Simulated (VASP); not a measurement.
OSZICAR of a VASP run on Zn:

### OSZICAR
```
...
RMM:   4    -0.215369393876E+01    0.32960E-08   -0.21194E-09    13   0.118E-03
     32 T=   613. E= -.10267201E+01 F= -.21536939E+01 E0= -.19896390E+01  EK= 0.11891E+01 SP= -.75E-01 SK= 0.13E-01
       N       E                     dE             d eps       ncg     rms          rms(c)
DAV:   1    -0.213148001407E+01    0.22214E-01   -0.15072E-04   148   0.371E-01    0.136E-03
RMM:   2    -0.213148012933E+01   -0.11526E-06   -0.45479E-06   118   0.935E-03    0.192E-03
RMM:   3    -0.213148014953E+01   -0.20202E-07   -0.56483E-07   107   0.399E-03    0.360E-04
RMM:   4    -0.213148015142E+01   -0.18845E-08   -0.32911E-19     7   0.113E-03
     33 T=   606. E= -.10267044E+01 F= -.21314802E+01 E0= -.19689029E+01  EK= 0.11741E+01 SP= -.84E-01 SK= 0.15E-01
       N       E                     dE             d eps       ncg     rms          rms(c)
DAV:   1    -0.210921461536E+01    0.22266E-01   -0.14759E-04   148   0.373E-01    0.145E-03
RMM:   2    -0.210921471956E+01   -0.10420E-06   -0.45751E-06   118   0.967E-03    0.205E-03
RMM:   3    -0.210921474354E+01   -0.23978E-07   -0.59556E-07   108   0.407E-03    0.471E-04
RMM:   4    -0.210921474432E+01   -0.78580E-09   -0.29239E-19     8   0.113E-03
     34 T=   598. E= -.10266834E+01 F= -.21092147E+01 E0= -.19481317E+01  EK= 0.11596E+01 SP= -.94E-01 SK= 0.17E-01
       N       E                     dE             d eps       ncg     rms          rms(c)
DAV:   1    -0.208698931552E+01    0.22225E-01   -0.14452E-04   124   0.374E-01    0.962E-04
RMM:   2    -0.208698940113E+01   -0.85602E-07   -0.40818E-06   119   0.889E-03    0.198E-03
RMM:   3    -0.208698942417E+01   -0.23039E-07   -0.47755E-07   101   0.370E-03    0.659E-04
RMM:   4    -0.208698942458E+01   -0.41837E-09   -0.46282E-09    10   0.112E-03
     35 T=   591. E= -.10266701E+01 F= -.20869894E+01 E0= -.19274136E+01  EK= 0.11456E+01 SP= -.11E+00 SK= 0.20E-01
       N       E                     dE             d eps       ncg     rms          rms(c)
DAV:   1    -0.206486987631E+01    0.22120E-01   -0.14391E-04   124   0.375E-01    0.985E-04
RMM:   2    -0.206486990842E+01   -0.32109E-07   -0.35539E-06   119   0.834E-03    0.165E-03
RMM:   3    -0.206486992276E+01   -0.14334E-07   -0.40710E-07   102   0.345E-03    0.481E-04
RMM:   4    -0.206486992001E+01    0.27467E-08   -0.18869E-19    12   0.106E-03
     36 T=   584. E= -.10266615E+01 F= -.20648699E+01 E0= -.19068134E+01  EK= 0.11323E+01 SP= -.12E+00 SK= 0.23E-01
       N       E                     dE             d eps       ncg     rms          rms(c)
DAV:   1    -0.204292180700E+01    0.21948E-01   -0.14314E-04   148   0.378E-01    0.151E-03
RMM:   2    -0.204292186845E+01   -0.61449E-07   -0.42993E-06   118   0.929E-03    0.195E-03
RMM:   3    -0.204292187918E+01   -0.10732E-07   -0.56045E-07   106   0.397E-03    0.395E-04
RMM:   4    -0.204292187841E+01    0.76761E-09   -0.28254E-19     7   0.113E-03
     37 T=   577. E= -.10266570E+01 F= -.20429219E+01 E0= -.18863933E+01  EK= 0.11196E+01 SP= -.13E+00 SK= 0.27E-01
       N       E                     dE             d eps       ncg     rms          rms(c)
DAV:   1    -0.202119111522E+01    0.21731E-01   -0.14466E-04   148   0.379E-01    0.118E-03
RMM:   2    -0.202119117658E+01   -0.61362E-07   -0.38645E-06   118   0.882E-03    0.180E-03
RMM:   3    -0.202119119614E+01   -0.19554E-07   -0.44799E-07   100   0.364E-03    0.452E-04
RMM:   4    -0.202119119683E+01   -0.69122E-09   -0.15892E-19     6   0.111E-03
     38 T=   571. E= -.10266417E+01 F= -.20211912E+01 E0= -.18661973E+01  EK= 0.11078E+01 SP= -.14E+00 SK= 0.31E-01
       N       E                     dE             d eps       ncg     rms          rms(c)
DAV:   1    -0.199973261853E+01    0.21459E-01   -0.14667E-04   124   0.382E-01    0.832E-04
RMM:   2    -0.199973265404E+01   -0.35518E-07   -0.35082E-06   119   0.841E-03    0.157E-03
RMM:   3    -0.199973267253E+01   -0.18485E-07   -0.38977E-07   107   0.334E-03    0.507E-04
RMM:   4    -0.199973267274E+01   -0.21100E-09   -0.25851E-19     9   0.998E-04
     39 T=   566. E= -.10266187E+01 F= -.19997327E+01 E0= -.18462786E+01  EK= 0.10968E+01 SP= -.16E+00 SK= 0.35E-01
       N       E                     dE             d eps       ncg     rms          rms(c)
DAV:   1    -0.197861822150E+01    0.21114E-01   -0.15043E-04   148   0.384E-01    0.114E-03
RMM:   2    -0.197861825348E+01   -0.31985E-07   -0.35185E-06   118   0.826E-03    0.170E-03
RMM:   3    -0.197861826809E+01   -0.14610E-07   -0.40961E-07   100   0.342E-03    0.419E-04
RMM:   4    -0.197861826779E+01    0.30559E-09   -0.29039E-09     7   0.965E-04
     40 T=   560. E= -.10266073E+01 F= -.19786183E+01 E0= -.18267070E+01  EK= 0.10867E+01 SP= -.17E+00 SK= 0.40E-01
       N       E                     dE             d eps       ncg     rms          rms(c)
DAV:   1    -0.195788693046E+01    0.20731E-01   -0.15521E-04   148   0.387E-01    0.119E-03
RMM:   2    -0.195788691663E+01    0.13828E-07   -0.33689E-06   118   0.823E-03    0.175E-03
RMM:   3    -0.195788693189E+01   -0.15258E-07   -0.41080E-07    95   0.348E-03    0.456E-04
RMM:   4    -0.195788693091E+01    0.97498E-09    0.00000E+00     6   0.115E-03
     41 T=   556. E= -.10265940E+01 F= -.19578869E+01 E0= -.18075206E+01  EK= 0.10776E+01 SP= -.19E+00 SK= 0.45E-01
       N       E                     dE             d eps       ncg     rms          rms(c)
DAV:   1    -0.193758642583E+01    0.20301E-01   -0.16172E-04   124   0.389E-01    0.851E-04
RMM:   2    -0.193758648198E+01   -0.56145E-07   -0.37103E-06   118   0.857E-03    0.150E-03
RMM:   3    -0.193758649919E+01   -0.17208E-07   -0.40988E-07   105   0.343E-03    0.440E-04
RMM:   4    -0.193758649706E+01    0.21246E-08    0.00000E+00     8   0.106E-03
     42 T=   552. E= -.10265813E+01 F= -.19375865E+01 E0= -.17887652E+01  EK= 0.10695E+01 SP= -.21E+00 SK= 0.50E-01
       N       E                     dE             d eps       ncg     rms          rms(c)
DAV:   1    -0.191776615880E+01    0.19820E-01   -0.16923E-04   148   0.393E-01    0.112E-03
RMM:   2    -0.191776616680E+01   -0.79999E-08   -0.32416E-06   118   0.798E-03    0.153E-03
RMM:   3    -0.191776617910E+01   -0.12293E-07   -0.35266E-07    99   0.322E-03    0.385E-04
RMM:   4    -0.191776617907E+01    0.29104E-10    0.00000E+00     5   0.936E-04
     43 T=   548. E= -.10265739E+01 F= -.19177662E+01 E0= -.17704889E+01  EK= 0.10625E+01 SP= -.23E+00 SK= 0.56E-01
       N       E                     dE             d eps       ncg     rms          rms(c)
DAV:   1    -0.189847132966E+01    0.19295E-01   -0.17867E-04   148   0.396E-01    0.111E-03
RMM:   2    -0.189847130840E+01    0.21268E-07   -0.31270E-06   118   0.792E-03    0.154E-03
RMM:   3    -0.189847132485E+01   -0.16455E-07   -0.36138E-07    88   0.327E-03    0.355E-04
RMM:   4    -0.189847132608E+01   -0.12296E-08    0.00000E+00     5   0.106E-03
     44 T=   545. E= -.10265611E+01 F= -.18984713E+01 E0= -.17527353E+01  EK= 0.10566E+01 SP= -.25E+00 SK= 0.62E-01
       N       E                     dE             d eps       ncg     rms          rms(c)
DAV:   1    -0.187974639278E+01    0.18725E-01   -0.18943E-04   124   0.400E-01    0.931E-04
RMM:   2    -0.187974643855E+01   -0.45766E-07   -0.36209E-06   118   0.836E-03    0.154E-03
RMM:   3    -0.187974645278E+01   -0.14232E-07   -0.38917E-07   105   0.334E-03    0.420E-04
RMM:   4    -0.187974645132E+01    0.14552E-08   -0.28770E-09     9   0.975E-04
     45 T=   543. E= -.10265639E+01 F= -.18797465E+01 E0= -.17355478E+01  EK= 0.10520E+01 SP= -.27E+00 SK= 0.69E-01
       N       E                     dE             d eps       ncg     rms          rms(c)
DAV:   1    -0.186157490035E+01    0.18172E-01   -0.20173E-04   148   0.403E-01    0.855E-04
RMM:   2    -0.186157489581E+01    0.45438E-08   -0.31599E-06   118   0.776E-03    0.154E-03
RMM:   3    -0.186157490726E+01   -0.11452E-07   -0.30080E-07    94   0.305E-03    0.494E-04
RMM:   4    -0.186157490718E+01    0.80036E-10   -0.46798E-09     9   0.990E-04
     46 T=   541. E= -.10265531E+01 F= -.18615749E+01 E0= -.17189079E+01  EK= 0.10485E+01 SP= -.29E+00 SK= 0.76E-01
       N       E                     dE             d eps       ncg     rms          rms(c)
DAV:   1    -0.184398670851E+01    0.17588E-01   -0.21587E-04   148   0.408E-01    0.924E-04
RMM:   2    -0.184398670275E+01    0.57589E-08   -0.31873E-06   118   0.777E-03    0.130E-03
RMM:   3    -0.184398671559E+01   -0.12838E-07   -0.32128E-07    96   0.311E-03    0.345E-04
RMM:   4    -0.184398671536E+01    0.22555E-09   -0.75173E-09     9   0.100E-03
     47 T=   540. E= -.10265396E+01 F= -.18439867E+01 E0= -.17028452E+01  EK= 0.10464E+01 SP= -.31E+00 SK= 0.83E-01
       N       E                     dE             d eps       ncg     rms          rms(c)
DAV:   1    -0.182700972966E+01    0.16977E-01   -0.23197E-04   124   0.412E-01    0.126E-03
RMM:   2    -0.182700975595E+01   -0.26292E-07   -0.36912E-06   118   0.842E-03    0.158E-03
RMM:   3    -0.182700977016E+01   -0.14206E-07   -0.43440E-07    99   0.355E-03    0.329E-04
RMM:   4    -0.182700976996E+01    0.19281E-09    0.00000E+00     8   0.105E-03
     48 T=   539. E= -.10265321E+01 F= -.18270098E+01 E0= -.16873845E+01  EK= 0.10455E+01 SP= -.34E+00 SK= 0.91E-01
       N       E                     dE             d eps       ncg     rms          rms(c)
DAV:   1    -0.181067183797E+01    0.16338E-01   -0.24967E-04   124   0.417E-01    0.901E-04
RMM:   2    -0.181067188929E+01   -0.51325E-07   -0.37647E-06   118   0.828E-03    0.134E-03
RMM:   3    -0.181067190367E+01   -0.14374E-07   -0.34166E-07   105   0.317E-03    0.395E-04
RMM:   4    -0.181067190160E+01    0.20700E-08   -0.22592E-09    11   0.956E-04
     49 T=   539. E= -.10265279E+01 F= -.18106719E+01 E0= -.16725528E+01  EK= 0.10460E+01 SP= -.36E+00 SK= 0.99E-01
       N       E                     dE             d eps       ncg     rms          rms(c)
DAV:   1    -0.179499065527E+01    0.15681E-01   -0.26918E-04   124   0.421E-01    0.795E-04
RMM:   2    -0.179499064038E+01    0.14890E-07   -0.31583E-06   118   0.773E-03    0.141E-03
RMM:   3    -0.179499065283E+01   -0.12449E-07   -0.29251E-07    94   0.300E-03    0.465E-04
RMM:   4    -0.179499065243E+01    0.40382E-09   -0.22180E-09     8   0.102E-03
     50 T=   540. E= -.10265283E+01 F= -.17949907E+01 E0= -.16583652E+01  EK= 0.10479E+01 SP= -.39E+00 SK= 0.11E+00
```

Which electronic solver shows in the log?

Each ionic step opens with blocked Davidson (DAV) and goes on with RMM-DIIS (RMM). The INCAR had ALGO = Fast.

Can the final energy be trusted as converged?

Only as to self-consistency, which was reached. The 16-atom cell was sampled at Γ alone, which is far too coarse for a metal, so the energy isn't converged in k-points. It also belongs to a single snapshot of a short molecular dynamics run. The settings were EDIFF = 1E-5, NELM = 100 (PBE GGA, plane waves, VASP's PBE PAW potentials (set 64)).

The cell is a supercell, built from Zn (hcp). Its lattice is the typed one, not relaxed at this level.
